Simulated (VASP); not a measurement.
Consider the following.

```yaml
crystal:
  lattice:
    - [-1.62119, 1.62119, 1.62119]
    - [1.62119, -1.62119, 1.62119]
    - [1.62119, 1.62119, -1.62119]
  atoms:
    - { symbol: Nb, position: [0.00000, 0.00000, 0.00000] }
```

Computed with LDA (Ceperley-Alder, Perdew-Zunger), VASP's LDA PAW potentials (set 64) (plane waves; VASP). Numerical set-up: 480 eV cut-off, 18×18×18 Γ-centred mesh, first-order Methfessel-Paxton smearing of 0.10 eV, potentials Nb_sv.

Stress in GPa, positive for a compressed cell; the cube axes lie along x, y and z, and the ions stay on their sites.

```csv
strain,σxx,σyy,σzz
none,0.55,0.55,0.55
εzz = +0.5 %,-0.21,-0.21,-0.78
εzz = -0.5 %,1.32,1.32,1.88
εzz = +1.0 %,-0.94,-0.94,-2.13
εzz = -1.0 %,2.09,2.09,3.23
εzz = +1.5 %,-1.65,-1.65,-3.45
εzz = -1.5 %,2.87,2.87,4.62
εzz = +2.0 %,-2.34,-2.34,-4.71
εzz = -2.0 %,3.67,3.67,6.03
```

**Question.** Fit C11 and C12 to these rows, and predict the stress for εzz = -2.5 %.

**Answer.** Least squares on Δσ_i = −C11 ε_i − C12 (ε_j + ε_k) over all components shown gives C11 = 268 GPa and C12 = 151 GPa, and so σxx, σyy, σzz = 4.32, 4.32, 7.26 GPa. The run gave 4.54, 4.54, 7.44 GPa; the difference holds the non-linear terms and numerical noise.

Left out are shears, moved atoms, failed runs and, from the fit, strains over 2.5 %.

The compound is Nb in the bcc structure.
